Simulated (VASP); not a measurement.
Input of a VASP 6.6.1 run:

File INCAR:

```
SYSTEM = Au2Br2F11
PREC     = Accurate       ! precision mode
ENCUT    = 520            ! plane-wave cutoff, eV
EDIFF    = 1E-7           ! SCF threshold, eV
ISMEAR   = -1             ! smearing method
SIGMA    = 0.05           ! smearing width, eV
LREAL    = Auto         
LASPH    = .True.         ! aspherical terms in the spheres
NELM     = 100            ! most SCF steps
ALGO     = Fast           ! electronic algorithm
ISIF     = 2              ! what is computed and relaxed
LWAVE    = .False.        ! write WAVECAR
LCHARG   = .False.        ! write CHGCAR
GGA      = PE             ! functional
NBANDS   = 70             ! bands
```

KPOINTS

```
regular mesh
0
Gamma
  3 3 2
  0 0 0
```

File POSCAR:

```
Au2Br2F11
1.0
    5.3514350000      0.0051860000     -0.1005870000
    0.0055830000      5.8911860000     -0.0523600000
   -1.8658350000     -0.0786470000      8.5267840000
F Br Au
11 2 2
Direct
    0.3043081183      0.0596063424      0.2771268076
    0.8296976643      0.8936337732      0.4287459918
    0.1657170716      0.4283098166      0.5469274565
    0.6988200697      0.4939700662      0.3469251112
    0.2975316089      1.0085943152      0.6075210549
    0.2954023789     -0.0366434120      0.9681081390
    0.6874220099      0.5051802806      0.0370893595
    0.1815786874      0.4412020147      0.8952382039
    0.8566318587      0.9937857222      0.1449136801
    0.1996199821      0.5135965898      0.2213468868
    0.7539459796      0.0420868927      0.7778259463
    0.4476818948      0.2594644312      0.6722685290
    0.5573520389      0.7393220119      0.3132848528
    0.2671364951      0.2525974364      0.0995060342
    0.7355636006      0.7468872607      0.9052272408
```

Potentials or basis: VASP PAW PBE potentials, release 64 (F, Br, Au).

The run is started by

```console
$ cat potpaw_PBE.64/F/POTCAR potpaw_PBE.64/Br/POTCAR potpaw_PBE.64/Au/POTCAR > POTCAR
$ mpirun -np 1 vasp_std > vasp.out
```

(1) Estimate the largest force.

(2) What does it give for the pressure?

(3) Predict the band gap on the k mesh.

Results:

(1) 5.189 eV/Å.

(2) 0.6 GPa.

(3) none (metal or under the smearing width).

Caveat: the k mesh is coarse (spacing up to 0.40 Å⁻¹), so the values aren't converged; an odd number of electrons without spin polarisation forces a metal; a magnetic or distorted state may lie lower.

Time and hardware: the PBE single point behind this (15 atoms in its input) took 3.8 min of wall time on one MPI rank of Intel Xeon 6975P-C (Granite Rapids). The host was shared, so the time is rough.
